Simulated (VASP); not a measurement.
# AlBiO4 (I-4) in VASP: single point with LDA

Aim: the single point of AlBiO4 with LDA.

All numbers are computed with VASP 6.6.1; they aren't measurements. Logs are shortened: lines on timing, memory, paths and dates and some standing lists are left out, and cuts for length are marked.

## (1) The cell of the first run

The structure is tetragonal, space group I-4 (No. 82). Conventional cell: a = 5.574 Å, b = 5.574 Å, c = 7.899 Å, α = 90.00°, β = 90.00°, γ = 90.00°. Within 2.4 Å of Al (site symmetry -4) lie 4 O at 1.77 Å. Within 2.7 Å of Bi (site symmetry -4) lie 4 O at 2.01 Å. Within 2.4 Å of O (site symmetry 1) lie 1 Al at 1.77 Å and 1 Bi at 2.01 Å.

## (2) Single point, LDA

INCAR reads:

```
PREC = Accurate
ENCUT = 520
EDIFF = 1E-6
ISMEAR = 0
SIGMA = 0.01
LREAL = False
LASPH = True
NELM = 60
ALGO = Normal
ISIF = 2
LWAVE = False
LCHARG = True
GGA = CA
LELF = True
LVHAR = True
NBANDS = 30
```

KPOINTS reads:

```
Automatic mesh
0
Gamma
  8 8 8
```

POSCAR reads:

```
AlBiO4
1.0
    5.5739582370      0.0000000000      0.0000000000
    0.0000000000      7.8992545250      0.0000000000
    2.7869791180      3.9496272620      2.7869791180
Al Bi O
1 1 4
Direct
    0.5000000000      0.7500000000      0.0000000000
    0.0000000000      0.0000000000      0.0000000000
    0.1222300394      0.7179925393      0.2933399688
    0.4155700082      0.4042375002      0.4621999524
    0.8777699606      0.0113325080      0.7066600312
    0.5844299918      0.8664374525      0.5378000476
```

Potentials or basis: VASP PAW LDA potentials, release 64 (Al, Bi_d, O).

Started as:

```console
$ cat potpaw_LDA.64/Al/POTCAR potpaw_LDA.64/Bi_d/POTCAR potpaw_LDA.64/O/POTCAR > POTCAR
$ mpirun -np 1 vasp_std > vasp.out
```

OUTCAR:

```text
PREC = Accurate
   ENCUT = 520
   EDIFF = 1E-6
   ISMEAR = 0
   LREAL = False
   LASPH = True
   NELM = 60
   ISIF = 2
   GGA = CA

 ion  position               nearest neighbor table
   1  0.500  0.750  0.000-   4 1.77   6 1.77   5 1.77   3 1.77   2 3.42   2 3.42   2 3.42   2 3.42

   2  0.000  0.000  0.000-   6 2.01   3 2.01   5 2.01   4 2.01   1 3.42   1 3.42   1 3.42   1 3.42

   3  0.122  0.718  0.293-   1 1.77   2 2.01
   4  0.416  0.404  0.462-   1 1.77   2 2.01
   5  0.878  0.011  0.707-   1 1.77   2 2.01
   6  0.584  0.866  0.538-   1 1.77   2 2.01

  LATTYP: Found a body centered tetragonal cell.
 ALAT       =     5.5739582370
 C/A-ratio  =     1.4171714586

  Lattice vectors:

 A1 = (   2.7869791190,   3.9496272630,  -2.7869791180)
 A2 = (  -2.7869791190,   3.9496272620,   2.7869791180)
 A3 = (   2.7869791180,  -3.9496272630,   2.7869791180)

Analysis of symmetry for initial positions (statically):
=====================================================================
 Subroutine PRICEL returns:
 Original cell was already a primitive cell.

 Routine SETGRP: Setting up the symmetry group for a
 body centered tetragonal supercell.

 Subroutine GETGRP returns: Found  4 space group operations
 (whereof  4 operations were pure point group operations)
 out of a pool of 16 trial point group operations.

The static configuration has the point symmetry S_4 .

Analysis of symmetry for dynamics (positions and initial velocities):
=====================================================================
 Subroutine PRICEL returns:
 Original cell was already a primitive cell.

 Routine SETGRP: Setting up the symmetry group for a
 body centered tetragonal supercell.

 Subroutine GETGRP returns: Found  4 space group operations
 (whereof  4 operations were pure point group operations)
 out of a pool of 16 trial point group operations.

The dynamic configuration has the point symmetry S_4 .

 Subroutine INISYM returns: Found  4 space group operations
 (whereof  4 operations are pure point group operations),
 and found     1 'primitive' translations

----------------------------------------------------------------------------------------

                                     Primitive cell

  volume of cell :     122.7110

  direct lattice vectors                    reciprocal lattice vectors
     5.573958237  0.000000000  0.000000000     0.179405722  0.000000000 -0.179405722
     0.000000000  7.899254525  0.000000000     0.000000000  0.126594224 -0.179405722
     2.786979118  3.949627262  2.786979118     0.000000000  0.000000000  0.358811443

  length of vectors
     5.573958237  7.899254525  5.579790383     0.253718005  0.219573474  0.358811443

  position of ions in fractional coordinates (direct lattice)
     0.500000000  0.750000000  0.000000000
     0.000000000  0.000000000  0.000000000
     0.122230039  0.717992539  0.293339969
     0.415570008  0.404237500  0.462199952
     0.877769961  0.011332508  0.706660031
     0.584429992  0.866437453  0.537800048

  ion indices of the primitive-cell ions
   primitive index   ion index
                 1           1
                 2           2
                 3           3
                 4           4
                 5           5
                 6           6

----------------------------------------------------------------------------------------

 KPOINTS: Automatic mesh

Automatic generation of k-mesh.
 Grid dimensions read from file:
 generate k-points for:    8    8    8

 Generating k-lattice:

  Cartesian coordinates                     Fractional coordinates (reciprocal lattice)
     0.022425715  0.000000000 -0.022425715     0.125000000  0.000000000  0.000000000
     0.000000000  0.015824278 -0.022425715     0.000000000  0.125000000  0.000000000
     0.000000000  0.000000000  0.044851430     0.000000000  0.000000000  0.125000000

  Length of vectors
     0.031714751  0.027446684  0.044851430

  Shift w.r.t. Gamma in fractional coordinates (k-lattice)
     0.000000000  0.000000000  0.000000000

 Subroutine IBZKPT returns following result:
 ===========================================

 Found     78 irreducible k-points:

 Following reciprocal coordinates:
            Coordinates               Weight
  0.000000  0.000000  0.000000      1.000000
  0.125000  0.000000  0.000000      4.000000
  0.250000  0.000000  0.000000      4.000000
  0.375000  0.000000  0.000000      4.000000
  0.500000  0.000000  0.000000      2.000000
  0.000000  0.125000 -0.000000      8.000000
[... 16 lines left out ...]
  0.250000  0.375000  0.000000      8.000000
  0.375000 -0.375000 -0.375000      8.000000
 [... further k-points ...]
   k-points           NKPTS =     78   k-points in BZ     NKDIM =     78   number of bands    NBANDS=     30
   number of dos      NEDOS =    301   number of ions     NIONS =      6
   total plane-waves  NPLWV = 105840
   dimension x,y,z NGX =    42 NGY =   60 NGZ =   42
   dimension x,y,z NGXF=    84 NGYF=  120 NGZF=   84
   ions per type =               1   1   4
   NGX,Y,Z   is equivalent  to a cutoff of  12.53, 12.63, 12.51 a.u.
   NGXF,Y,Z  is equivalent  to a cutoff of  25.05, 25.25, 25.03 a.u.
 SYSTEM =  unknown system
   PREC   = accura    normal or accurate (medium, high low for compatibility)
   ISTART =      0    job   : 0-new  1-cont  2-samecut
   ICHARG =      2    charge: 1-file 2-atom 10-const
   ISPIN  =      1    spin polarized calculation?
   LNONCOLLINEAR =      F non collinear calculations
   LSORBIT =      F    spin-orbit coupling
   LASPH  =      T    aspherical Exc in radial PAW
   ENCUT  =  520.0 eV  38.22 Ry    6.18 a.u.  10.36 14.69 10.37*2*pi/ulx,y,z
   NELM   =     60;   NELMIN=  2; NELMDL= -5     # of ELM steps
   EDIFF  = 0.1E-05   stopping-criterion for ELM
   LREAL  =      F    real-space projection
   EDIFFG = 0.1E-04   stopping-criterion for IOM
   NSW    =      0    number of steps for IOM
   IBRION =     -1    ionic relax: 0-MD 1-quasi-New 2-CG
   NFREE  =      0    steps in history (QN), initial steepest desc. (CG)
   ISIF   =      2    stress and relaxation
   ISYM   =      2    0-nonsym 1-usesym 2-fastsym
   POTIM  = 0.5000    time-step for ionic-motion
   TEBEG  =    0.0;   TEEND  =   0.0 temperature during run
   PSTRESS=    0.0 pullay stress
   NELECT =      42.0000    total number of electrons
   NUPDOWN=      -1.0000    fix difference up-down
   EMIN   =  10.00;   EMAX   =-10.00  energy-range for DOS
   EFERMI =   0.00;   METHOD = LEGACY
   ISMEAR =     0;   SIGMA  =   0.01  broadening in eV -4-tet -1-fermi 0-gaus
   EFERMI_NEDOS =   21; number of points for ismear=-14 and -15
   IALGO  =     38    algorithm
   IMIX   =      4    mixing-type and parameters
     AMIX     =   0.40;   BMIX     =  1.00
     AMIX_MAG =   1.60;   BMIX_MAG =  1.00
  volume/ion in A,a.u.               =      20.45       138.02
  Fermi-wavevector in a.u.,A,eV,Ry     =   1.145153  2.164025 17.842337  1.311375
  Thomas-Fermi vector in A             =   2.281842
   LORBIT       =      0    0 simple, 1 ext, 2 COOP (PROOUT), +10 PAW based schemes
   GGA     = CA    functional components
   LHFCALC =     F    Hartree Fock is set to
   AEXX    =    0.0000 exact exchange contribution
   IVDW    =     0    specifies the selected vdW correction
   LEPSILON=     F    determine dielectric tensor
   LRPA    =     F    only Hartree local field effects (RPA)
 non-spin polarized calculation
 Gauss-broadening in eV      SIGMA  =   0.01
  energy-cutoff  :      520.00
  volume of cell :      122.71
 maximum number of plane-waves:      3327
 NGX is ok and might be reduce to    42
   NGX = 21   NGY = 29   NGZ = 21

 number of electron      42.0000002 magnetization

 Free energy of the ion-electron system (eV)
  ---------------------------------------------------
  ext. energy  EPLUGINS =         0.00000000
  ---------------------------------------------------
  free energy    TOTEN  =       -40.07952795 eV

  energy without entropy =      -40.07952795  energy(sigma->0) =      -40.07952795

 E-fermi :  -1.1217     XC(G=0):  -8.2306

 val. band max:       -1.2207294893   @ k =   0.0000   0.5000  -0.0000
 cond. band min:       0.2955747608   @ k =   0.0000   0.0000   0.0000
 fundamental gap:      1.5163042501
 Fermi energy:        -1.1216717428

 k-point     1 :       0.0000    0.0000    0.0000
  band No.  band energies     occupation
      1     -22.9204      2.00000
      2     -22.8725      2.00000
      3     -22.8725      2.00000
      4     -22.5127      2.00000
      5     -22.4813      2.00000
      6     -18.4530      2.00000
[... 22 lines left out ...]
     29       9.8365      0.00000
     30       9.8365      0.00000

 k-point     2 :       0.1250    0.0000    0.0000
  band No.  band energies     occupation
      1     -22.9205      2.00000
      2     -22.8738      2.00000
      3     -22.8716      2.00000
      4     -22.5126      2.00000
      5     -22.4812      2.00000
      6     -18.4062      2.00000
[... 22 lines left out ...]
     29       9.6376      0.00000
     30       9.9065      0.00000

 k-point     3 :       0.2500    0.0000    0.0000
  band No.  band energies     occupation
      1     -22.9207      2.00000
      2     -22.8769      2.00000
      3     -22.8695      2.00000
      4     -22.5125      2.00000
      5     -22.4810      2.00000
      6     -18.2779      2.00000
[... 22 lines left out ...]
     29       9.4387      0.00000
     30       9.9252      0.00000

 k-point     4 :       0.3750    0.0000    0.0000
  band No.  band energies     occupation
      1     -22.9208      2.00000
      2     -22.8800      2.00000
      3     -22.8674      2.00000
      4     -22.5124      2.00000
      5     -22.4808      2.00000
      6     -18.1122      2.00000
[... 616 lines left out ...]
     29       9.7874      0.00000
     30      10.0210      0.00000

 k-point    23 :       0.2500    0.3750    0.0000
  band No.  band energies     occupation
      1     -22.9229      2.00000
      2     -22.8764      2.00000
      3     -22.8680      2.00000
      4     -22.5126      2.00000
      5     -22.4809      2.00000
      6     -18.0741      2.00000
[... 22 lines left out ...]
     29       9.6910      0.00000
     30       9.9503      0.00000

 k-point    24 :       0.3750   -0.3750   -0.3750
  band No.  band energies     occupation
      1     -22.9229      2.00000
      2     -22.8765      2.00000
      3     -22.8679      2.00000
      4     -22.5126      2.00000
      5     -22.4809      2.00000
      6     -18.0743      2.00000
[... 22 lines left out ...]
     29       9.6843      0.00000
     30       9.9234      0.00000

 [... further k-points ...]

------------------------ aborting loop because EDIFF is reached ----------------------------------------

  FORCE on cell =-STRESS in cart. coord.  units (eV):
  Direction    XX          YY          ZZ          XY          YZ          ZX
  --------------------------------------------------------------------------------------
  -------------------------------------------------------------------------------------
  Total       -3.2977694     -2.9298163     -3.2977694      0.0000000      0.0000000     -0.0000000
  in kB      -43.0573538    -38.2531704    -43.0573538      0.0000000      0.0000000     -0.0000006
  external PRESSURE =     -41.4559594 kB  Pullay stress =       0.0000000 kB

 VOLUME and BASIS-vectors are now :
 -----------------------------------------------------------------------------
  energy-cutoff  :      520.00
  volume of cell :      122.71
      direct lattice vectors                 reciprocal lattice vectors
     5.573958237  0.000000000  0.000000000     0.179405722  0.000000000 -0.179405722
     0.000000000  7.899254525  0.000000000     0.000000000  0.126594224 -0.179405722
     2.786979118  3.949627262  2.786979118     0.000000000  0.000000000  0.358811443

 POSITION                                       TOTAL-FORCE (eV/Angst)
 -----------------------------------------------------------------------------------
      2.78698      5.92444      0.00000         0.000000      0.000000      0.000000
      0.00000      0.00000      0.00000         0.000000      0.000000      0.000000
      1.49884      6.83019      0.81753        -0.067125      0.028373     -0.382982
      3.60451      5.01869      1.28814        -0.382982     -0.028373      0.067125
      6.86210      2.88056      1.96945         0.067125      0.028373      0.382982
      4.75643      8.96832      1.49884         0.382982     -0.028373     -0.067125
 -----------------------------------------------------------------------------------
    total drift:                                0.000027      0.000011     -0.000003

  FREE ENERGIE OF THE ION-ELECTRON SYSTEM (eV)
  ---------------------------------------------------
  free  energy   TOTEN  =       -40.0795279508 eV

  energy  without entropy=      -40.0795279508  energy(sigma->0) =      -40.07952795
```

Run time: 7.7 min. Hardware: 1 thread of Intel Xeon 8259CL, shared host; peak memory 0.42 GiB.

Results:

```
Free energy            : -40.0795 eV
Pressure               : -4.1 GPa
Largest force          : 0.390 eV/Å
Band gap on the k mesh : 1.52 eV (least direct gap 1.77 eV)
```

Forces in eV/Å, atoms in the order of the input:
```
Al   0.000  0.000  0.000
Bi   0.000  0.000  0.000
O   -0.067  0.028 -0.383
O   -0.383 -0.028  0.067
O    0.067  0.028  0.383
O    0.383 -0.028 -0.067
```

Caveat: the cell stands under tension; spin-orbit coupling is left out, which moves the levels of the heavy elements. A k mesh can miss the band edges.
